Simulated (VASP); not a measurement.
# Pb2SO (alpha-NaFeO2 type (invented)) (R-3m) in VASP: notebook, part 2 of 2

VASP 6.6.1. The steps go on from the part before.

### 3 Relaxation of cell and atoms, PBE

This run uses another cell than the first one, of 22.19 Å³/atom.

INCAR

```
SYSTEM = Pb2SO
PREC     = Accurate       ! precision mode
ENCUT    = 600            ! plane-wave cutoff, eV
EDIFF    = 1E-6           ! SCF threshold, eV
ISMEAR   = 0              ! smearing method
SIGMA    = 0.1            ! smearing width, eV
LREAL    = .FALSE.        ! projectors in reciprocal space
LASPH    = .TRUE.         ! aspherical terms in the spheres
NELM     = 60             ! most SCF steps
ALGO     = Normal         ! electronic algorithm
ISIF     = 3              ! what is computed and relaxed
LWAVE    = .FALSE.        ! write WAVECAR
LCHARG   = .FALSE.        ! write CHGCAR
GGA      = PE             ! functional
IBRION   = 2              ! ionic algorithm
NSW      = 100            ! ionic steps
EDIFFG   = -0.05          ! ionic threshold
```

KPOINTS

```
regular mesh
0
G
  6 6 6
  0 0 0
```

POSCAR

```
Pb2SO
1.0
    1.9869700000      1.1471780000      6.4894170000
   -1.9869700000      1.1471780000      6.4894170000
    0.0000000000     -2.2943550000      6.4894170000
O S Pb
1 1 2
Direct
    1.0000000000      0.0000000000      0.0000000000
    0.5000000000      0.5000000000      0.5000000000
    0.2500000000      0.2500000000      0.2500000000
    0.7500000000      0.7500000000      0.7500000000
```

Potentials or basis: VASP PAW PBE potentials, release 64 (O, S, Pb_d).

Launch:

```bash
> cat potpaw_PBE.64/O/POTCAR potpaw_PBE.64/S/POTCAR potpaw_PBE.64/Pb_d/POTCAR > POTCAR
> mpirun -np 1 vasp_std > vasp.out
```

OUTCAR:

```text
SYSTEM = Pb2SO
   PREC = Accurate
   ENCUT = 600
   EDIFF = 1E-6
   ISMEAR = 0
   LREAL = .FALSE.
   LASPH = .TRUE.
   NELM = 60
   ISIF = 3
   GGA = PE
   IBRION = 2
   NSW = 100
   EDIFFG = -0.05

 ion  position               nearest neighbor table
   1  0.000  0.000  0.000-   4 2.81   3 2.81   4 2.81   4 2.81   3 2.81   3 2.81
   2  0.500  0.500  0.500-   3 2.81   4 2.81   3 2.81   3 2.81   4 2.81   4 2.81
   3  0.250  0.250  0.250-   1 2.81   2 2.81   1 2.81   1 2.81   2 2.81   2 2.81   4 3.97   4 3.97
                             4 3.97   4 3.97   4 3.97   4 3.97
   4  0.750  0.750  0.750-   2 2.81   1 2.81   2 2.81   2 2.81   1 2.81   1 2.81   3 3.97   3 3.97
                             3 3.97   3 3.97   3 3.97   3 3.97

  LATTYP: Found a trigonal (rhomboedric) cell.
 ALAT       =     6.8830661877
 COS(alpha) =     0.8333333386

  Lattice vectors:

 A1 = (   1.9869700000,   1.1471780000,   6.4894170000)
 A2 = (  -1.9869700000,   1.1471780000,   6.4894170000)
 A3 = (   0.0000000000,  -2.2943550000,   6.4894170000)

Analysis of symmetry for initial positions (statically):
=====================================================================
 Subroutine PRICEL returns:
 Original cell was already a primitive cell.

 Routine SETGRP: Setting up the symmetry group for a
 trigonal (rhombohedral) supercell.

 Subroutine GETGRP returns: Found 12 space group operations
 (whereof 12 operations were pure point group operations)
 out of a pool of 12 trial point group operations.

The static configuration has the point symmetry D_3d.

Analysis of symmetry for dynamics (positions and initial velocities):
=====================================================================
 Subroutine PRICEL returns:
 Original cell was already a primitive cell.

 Routine SETGRP: Setting up the symmetry group for a
 trigonal (rhombohedral) supercell.

 Subroutine GETGRP returns: Found 12 space group operations
 (whereof 12 operations were pure point group operations)
 out of a pool of 12 trial point group operations.

The dynamic configuration has the point symmetry D_3d.

 Subroutine INISYM returns: Found 12 space group operations
 (whereof 12 operations are pure point group operations),
 and found     1 'primitive' translations

----------------------------------------------------------------------------------------

                                     Primitive cell

  volume of cell :      88.7522

  direct lattice vectors                    reciprocal lattice vectors
     1.986970000  1.147178000  6.489417000     0.251639431  0.145284093  0.051365675
    -1.986970000  1.147178000  6.489417000    -0.251639431  0.145284093  0.051365675
     0.000000000 -2.294355000  6.489417000     0.000000000 -0.290568186  0.051365697

  length of vectors
     6.883066188  6.883066188  6.883066022     0.295073386  0.295073386  0.295073390

  position of ions in fractional coordinates (direct lattice)
     0.000000000  0.000000000  0.000000000
     0.500000000  0.500000000  0.500000000
     0.250000000  0.250000000  0.250000000
     0.750000000  0.750000000  0.750000000

  ion indices of the primitive-cell ions
   primitive index   ion index
                 1           1
                 2           2
                 3           3
                 4           4

----------------------------------------------------------------------------------------

 KPOINTS: regular mesh

Automatic generation of k-mesh.
 Grid dimensions read from file:
[... 46 lines left out ...]
 [... further k-points ...]
   k-points           NKPTS =     32   k-points in BZ     NKDIM =     32   number of bands    NBANDS=     24
   number of dos      NEDOS =    301   number of ions     NIONS =      4
   total plane-waves  NPLWV = 175616
   dimension x,y,z NGX =    56 NGY =   56 NGZ =   56
   dimension x,y,z NGXF=   112 NGYF=  112 NGZF=  112
   ions per type =               1   1   2
   NGX,Y,Z   is equivalent  to a cutoff of  13.53, 13.53, 13.53 a.u.
   NGXF,Y,Z  is equivalent  to a cutoff of  27.05, 27.05, 27.05 a.u.
 SYSTEM =  Pb2SO
   PREC   = accura    normal or accurate (medium, high low for compatibility)
   ISTART =      0    job   : 0-new  1-cont  2-samecut
   ICHARG =      2    charge: 1-file 2-atom 10-const
   ISPIN  =      1    spin polarized calculation?
   LNONCOLLINEAR =      F non collinear calculations
   LSORBIT =      F    spin-orbit coupling
   LASPH  =      T    aspherical Exc in radial PAW
   ENCUT  =  600.0 eV  44.10 Ry    6.64 a.u.  13.75 13.75 13.75*2*pi/ulx,y,z
   NELM   =     60;   NELMIN=  2; NELMDL= -5     # of ELM steps
   EDIFF  = 0.1E-05   stopping-criterion for ELM
   LREAL  =      F    real-space projection
   EDIFFG = -.5E-01   stopping-criterion for IOM
   NSW    =    100    number of steps for IOM
   IBRION =      2    ionic relax: 0-MD 1-quasi-New 2-CG
   NFREE  =      1    steps in history (QN), initial steepest desc. (CG)
   ISIF   =      3    stress and relaxation
   ISYM   =      2    0-nonsym 1-usesym 2-fastsym
   POTIM  = 0.5000    time-step for ionic-motion
   TEBEG  =    0.0;   TEEND  =   0.0 temperature during run
   PSTRESS=    0.0 pullay stress
   NELECT =      40.0000    total number of electrons
   NUPDOWN=      -1.0000    fix difference up-down
   EMIN   =  10.00;   EMAX   =-10.00  energy-range for DOS
   EFERMI =   0.00;   METHOD = LEGACY
   ISMEAR =     0;   SIGMA  =   0.10  broadening in eV -4-tet -1-fermi 0-gaus
   EFERMI_NEDOS =   21; number of points for ismear=-14 and -15
   IALGO  =     38    algorithm
   IMIX   =      4    mixing-type and parameters
     AMIX     =   0.40;   BMIX     =  1.00
     AMIX_MAG =   1.60;   BMIX_MAG =  1.00
  volume/ion in A,a.u.               =      22.19       149.73
  Fermi-wavevector in a.u.,A,eV,Ry     =   1.255168  2.371924 21.435253  1.575447
  Thomas-Fermi vector in A             =   2.388938
   LORBIT       =      0    0 simple, 1 ext, 2 COOP (PROOUT), +10 PAW based schemes
   GGA     = PE    functional components
   LHFCALC =     F    Hartree Fock is set to
   AEXX    =    0.0000 exact exchange contribution
   IVDW    =     0    specifies the selected vdW correction
   LEPSILON=     F    determine dielectric tensor
   LRPA    =     F    only Hartree local field effects (RPA)
 conjugate gradient relaxation of ions
 non-spin polarized calculation
 Gauss-broadening in eV      SIGMA  =   0.10
  energy-cutoff  :      600.00
  volume of cell :       88.75
 maximum number of plane-waves:      2984
   NGX = 27   NGY = 27   NGZ = 27

--------------------------------------- Ionic step        1  -------------------------------------------

 number of electron      40.0000000 magnetization

 Free energy of the ion-electron system (eV)
  ---------------------------------------------------
  ext. energy  EPLUGINS =         0.00000000
  ---------------------------------------------------
  free energy    TOTEN  =       -18.44762204 eV

  energy without entropy =      -18.44595041  energy(sigma->0) =      -18.44678623

------------------------ aborting loop because EDIFF is reached ----------------------------------------

  FORCE on cell =-STRESS in cart. coord.  units (eV):
  Direction    XX          YY          ZZ          XY          YZ          ZX
  --------------------------------------------------------------------------------------
  -------------------------------------------------------------------------------------
  Total        1.3495885      1.3495885      1.3227981      0.0000000      0.0000001      0.0000000
  in kB       24.3631264     24.3631265     23.8795002      0.0000000      0.0000012      0.0000000
  external PRESSURE =      24.2019177 kB  Pullay stress =       0.0000000 kB
[... 63 lines left out ...]
--------------------------------------- Ionic step        3  -------------------------------------------

 number of electron      40.0000002 magnetization

 E-fermi :   5.2866     XC(G=0):  -9.6970

 val. band max:        5.2472311805   @ k =   0.0000   0.0000   0.0000
 cond. band min:       5.3719333216   @ k =   0.5000   0.5000   0.0000
 fundamental gap:      0.1247021411
 Fermi energy:         5.2865511053

 k-point     1 :       0.0000    0.0000    0.0000
  band No.  band energies     occupation
      1     -11.4853      2.00000
      2     -11.4846      2.00000
      3     -11.4846      2.00000
      4     -11.4799      2.00000
      5     -11.4759      2.00000
      6     -11.4759      2.00000
[... 676 lines left out ...]
--------------------------------------- Ionic step        4  -------------------------------------------

 number of electron      40.0000000 magnetization

 Free energy of the ion-electron system (eV)
  ---------------------------------------------------
  ext. energy  EPLUGINS =         0.00000000
  ---------------------------------------------------
  free energy    TOTEN  =       -18.98450568 eV

  energy without entropy =      -18.98310257  energy(sigma->0) =      -18.98380412

 E-fermi :   6.0204     XC(G=0): -10.0425

 val. band max:        6.0070610101   @ k =   0.5000   0.5000   0.0000
 cond. band min:       6.1868457382   @ k =   0.0000   0.0000   0.0000
 fundamental gap:      0.1797847281
 Fermi energy:         6.0204130377

 k-point     1 :       0.0000    0.0000    0.0000
  band No.  band energies     occupation
      1     -11.1438      2.00000
      2     -10.7351      2.00000
      3     -10.7351      2.00000
      4     -10.7291      2.00000
      5     -10.7245      2.00000
      6     -10.7245      2.00000
[... 670 lines left out ...]
  FREE ENERGIE OF THE ION-ELECTRON SYSTEM (eV)
  ---------------------------------------------------
  free  energy   TOTEN  =       -18.9845056821 eV

  energy  without entropy=      -18.9831025677  energy(sigma->0) =      -18.98380412

 reached required accuracy - stopping structural energy minimisation
```

Wall time 14 min (1 thread of Intel Xeon Platinum 8375C at 2.90GHz (Ice Lake), shared host); peak memory 0.49 GiB.

Results:

```yaml
Free_energy: -18.9845 eV
Relaxed_volume: 22.18 Å³/atom
Relaxed_cell: a = 6.901 Å, b = 6.901 Å, c = 6.901 Å, α = 33.40°, β = 33.40°, γ = 33.40°
Space_group_after_relaxing_to_0.1_Å: R-3m (No. 166)
Energy_gained_by_relaxing: 134.2 meV/atom
Ionic_steps: 4
Pressure_after_relaxing: 0.0 GPa
Largest_force_after_relaxing: 0.018 eV/Å
Band_gap_on_the_k_mesh: zero (bands 20 and 21 overlap by 0.18 eV)
```

Forces in eV/Å, atoms in the order of the input:
```
O    0.000  0.000  0.000
S    0.000  0.000  0.000
Pb   0.000  0.000  0.018
Pb   0.000  0.000 -0.018
```

The path:
```csv
step,energy change (eV),largest force (eV/Å),pressure (GPa),volume (Å³)
1,0.0000,2.3307,2.42,88.75
2,-0.3776,1.0351,-2.13,93.13
3,-0.4196,0.5290,-3.66,95.12
4,-0.5369,0.0183,0.02,88.71
```

Final structure:
```yaml
crystal:
  lattice:
    - [1.98333, 1.14508, 6.51043]
    - [-1.98333, 1.14508, 6.51043]
    - [0.00000, -2.29015, 6.51043]
  atoms:
    - { symbol: O, position: [0.00000, 0.00000, 0.00000] }
    - { symbol: S, position: [0.50000, 0.50000, 0.50000] }
    - { symbol: Pb, position: [0.26164, 0.26164, 0.26164] }
    - { symbol: Pb, position: [0.73836, 0.73836, 0.73836] }
```

Levels at points of the mesh, in eV from the Fermi level:
```tsv
k point	band 16	band 17	band 18	band 19	band 20	band 21	band 22	band 23	band 24
(0.00, 0.00, 0.00)	-2.41	-2.20	-1.48	-1.48	0.17	0.47	3.10	3.10	6.35
(0.50, 0.00, 0.00)	-3.55	-2.98	-2.32	-2.22	-1.88	2.28	2.63	3.08	3.75
(0.50, 0.50, 0.00)	-3.35	-3.32	-1.89	-1.76	-0.05	-0.01	3.11	3.22	4.33
(0.50, 0.50, 0.50)	-2.39	-1.93	-1.55	-1.55	-1.15	2.89	3.30	4.44	4.44
```

Caveat: semilocal functionals underestimate gaps, so a narrow gap can read as zero; spin-orbit coupling is left out, which moves the levels of the heavy elements.
